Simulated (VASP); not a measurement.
VASP runs on Ru₃Rh (space group P6_3/mmc) share one base input (PBEsol GGA, plane waves, VASP's PBE PAW potentials (set 64)) and change the settings named in each case.

File KPOINTS:
```
Regular mesh
0
G
 5 5 5
```

File POSCAR:
```
Ru3Rh
1
    5.3956370000     0.0000000000     0.0000000000
   -2.6978190000     4.6727590000     0.0000000000
    0.0000000000     0.0000000000     4.2729920000
Ru Rh
6 2
Direct
  0.1666400000   0.3332800000   0.2500000000
  0.8333600000   0.6667200000   0.7500000000
  0.8333600000   0.1666400000   0.7500000000
  0.1666400000   0.8333600000   0.2500000000
  0.6667200000   0.8333600000   0.2500000000
  0.3332800000   0.1666400000   0.7500000000
  0.3333330000   0.6666670000   0.7500000000
  0.6666670000   0.3333330000   0.2500000000
```

### INCAR
```
! general
SYSTEM   =  Ru3Rh
PREC     =  Accurate
ENCUT    =  300
LREAL    =  .FALSE.
LASPH    =  .TRUE.

! electronic loop
EDIFF    =  1E-6
NELM     =  100
ALGO     =  Normal
LMAXMIX  =  4

! smearing
ISMEAR   =  0
SIGMA    =  0.136

! functional
GGA      =  PS

! ions
ISIF     =  2

! output
LWAVE    =  .FALSE.
LCHARG   =  .FALSE.
```

POTCAR, in this order: Ru_pv Rh_pv (PBE.64 set). Program: vasp_std.

| change | E(σ→0) (eV/atom) | pressure (GPa) | largest force (eV/Å) | −TS (eV) |
|---|---|---|---|---|
| base run | -9.6779 | -3.71 | 0.050 | -0.0538 |
| GGA removed, POTCAR Ru_pv Rh_pv (LDA.64 set) | -10.1984 | -8.92 | 0.047 | -0.0540 |
| GGA_COMPAT = .FALSE., LNONCOLLINEAR = .TRUE., LSORBIT = .TRUE., MAGMOM = 0.0 0.0 0.0 0.0 0.0 0.0 0.0 0.0 0.0 0.0 0.0 0.0 0.0 0.0 0.0 0.0 0.0 0.0 0.0 0.0 0.0 0.0 0.0 0.0, program vasp_ncl | -9.8145 | -3.47 | 0.050 | -0.0543 |
| KPOINTS 1×1×1 Γ-centred mesh | -9.1453 | 7.55 | 0.135 | -0.3064 |
 Energies of different potentials or functionals have different zeros.  At 300 eV the pressure can carry a Pulay error.

Left out are runs that ran out of time, are held back, or changed the cell or the kind of run, fixed moments of cells without a moment, rows past the twelfth, gaps on odd meshes, pressures of charged cells and columns that move by less than the noise.

The structure comes from a computed database's Ru3Rh entry (P6_3/mmc); how it stands against other phases isn't given here. The cell was not relaxed at this level, its lattice was scaled by up to 2.5 %.
